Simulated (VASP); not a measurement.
Computed with PBE GGA, VASP's PBE PAW potentials (set 64) (plane waves; VASP 6.6.1).

A VASP calculation is set up with these files.

KPOINTS:
```
Regular mesh
0
Gamma
 18 18 18
0 0 0
```

### POSCAR
```
Au
1
    0.0000000000     2.0921100000     2.0921100000
    2.0921100000     0.0000000000     2.0921100000
    2.0921100000     2.0921100000     0.0000000000
Au
1
Direct
  0.0000000000   0.0000000000   0.0000000000
```

INCAR:
```
SYSTEM = Au
PREC = Accurate
ENCUT = 300
EDIFF = 1E-6
NELM = 100
ALGO = Normal
LREAL = .FALSE.
LASPH = .TRUE.
ISMEAR = -1
SIGMA = 0.1
GGA = PE
LMAXMIX = 6
LWAVE = .FALSE.
LCHARG = .FALSE.
ISIF = 2
```

POTCAR, in this order: Au (PBE.64 set). Program: vasp_std.

The run wrote:

### OSZICAR
```
       N       E                     dE             d eps       ncg     rms          rms(c)
DAV:   1     0.211208922332E+02    0.21121E+02   -0.42400E+03  4538   0.664E+02
DAV:   2    -0.334198601064E+01   -0.24463E+02   -0.22775E+02  3634   0.140E+02
DAV:   3    -0.348656630091E+01   -0.14458E+00   -0.14451E+00  4289   0.108E+01
DAV:   4    -0.348690774227E+01   -0.34144E-03   -0.34144E-03  3892   0.559E-01
DAV:   5    -0.348691026917E+01   -0.25269E-05   -0.25285E-05  4024   0.463E-02    0.752E+00
DAV:   6    -0.324537494917E+01    0.24154E+00   -0.84514E-01  3576   0.879E+00    0.498E+00
DAV:   7    -0.323072354598E+01    0.14651E-01   -0.56707E-02  3787   0.226E+00    0.257E+00
DAV:   8    -0.322883090212E+01    0.18926E-02   -0.86934E-04  3678   0.287E-01    0.199E-01
DAV:   9    -0.322882649296E+01    0.44092E-05   -0.48035E-06  3975   0.218E-02    0.259E-02
DAV:  10    -0.322883238189E+01   -0.58889E-05   -0.24334E-06  3805   0.180E-02    0.431E-03
DAV:  11    -0.322883230070E+01    0.81189E-07   -0.28789E-08  1823   0.155E-03
   1 F= -.32288323E+01 E0= -.32243039E+01  d E =-.905674E-02
```

### OUTCAR
```
------------------------ aborting loop because EDIFF is reached ----------------------------------------
  FORCE on cell =-STRESS in cart. coord.  units (eV):
  Direction    XX          YY          ZZ          XY          YZ          ZX
  --------------------------------------------------------------------------------------
  Total       -0.3813804     -0.3813804     -0.3813804      0.0000000      0.0000000      0.0000000
  in kB      -33.3645614    -33.3645614    -33.3645614      0.0000000      0.0000000      0.0000000
  external PRESSURE =     -33.3645614 kB  Pullay stress =       0.0000000 kB
  volume of cell :       18.31
      direct lattice vectors                 reciprocal lattice vectors
     0.000000000  2.092110000  2.092110000    -0.238993170  0.238993170  0.238993170
     2.092110000  0.000000000  2.092110000     0.238993170 -0.238993170  0.238993170
     2.092110000  2.092110000  0.000000000     0.238993170  0.238993170 -0.238993170
 POSITION                                       TOTAL-FORCE (eV/Angst)
 -----------------------------------------------------------------------------------
      0.00000      0.00000      0.00000         0.000000     -0.000000     -0.000000
 -----------------------------------------------------------------------------------
    total drift:                               -0.000000     -0.000000     -0.000000
  FREE ENERGIE OF THE ION-ELECTRON SYSTEM (eV)
  ---------------------------------------------------
  free  energy   TOTEN  =        -3.2288323007 eV

  energy  without entropy=       -3.2197755644  energy(sigma->0) =       -3.22430393
```
(Selected blocks of OUTCAR.)

### OUTCAR
```
 val. band max:        8.2446820582   @ k =   0.5000   0.2778   0.1111

 cond. band min:       8.3028018705   @ k =   0.5000   0.1667   0.0556


 Fermi energy:         8.2929149297

 k-point     1 :       0.0000    0.0000    0.0000
  band No.  band energies     occupation
      1      -0.8018      2.00000
      2       4.0034      2.00000
      3       4.0034      2.00000
      4       4.0034      2.00000
      5       5.3362      2.00000
      6       5.3362      2.00000
      7      22.9186      0.00000
      8      26.4999      0.00000
      9      26.4999      0.00000

 k-point     2 :       0.0556    0.0000    0.0000
  band No.  band energies     occupation
      1      -0.7006      2.00000
      2       3.9711      2.00000
      3       4.0356      2.00000
      4       4.0356      2.00000
      5       5.3206      2.00000
      6       5.3206      2.00000
      7      23.0245      0.00000
      8      25.7805      0.00000
      9      26.6051      0.00000

 k-point     3 :       0.1111    0.0000    0.0000
  band No.  band energies     occupation
      1      -0.4048      2.00000
      2       3.8940      2.00000
      3       4.1225      2.00000
      4       4.1225      2.00000
      5       5.2911      2.00000
      6       5.2911      2.00000
      7      23.2035      0.00000
      8      24.3413      0.00000
      9      26.8962      0.00000

 k-point     4 :       0.1667    0.0000    0.0000
  band No.  band energies     occupation
      1       0.0578      2.00000
      2       3.8157      2.00000
      3       4.2200      2.00000
      4       4.2200      2.00000
      5       5.2933      2.00000
      6       5.2933      2.00000
      7      22.0971      0.00000
      8      23.9027      0.00000
      9      27.2792      0.00000

 k-point     5 :       0.2222    0.0000    0.0000
  band No.  band energies     occupation
      1       0.6206      2.00000
      2       3.8245      2.00000
      3       4.2623      2.00000
...
```

At this cut-off the stress carries a Pulay error, which pulls relaxed volumes low. Unless said otherwise, spin-orbit coupling is left out, though it shifts the bands of the heavy elements here.

The structure comes from a computed database's Au entry; how it stands against other phases isn't given here. The cell was not relaxed at this level.
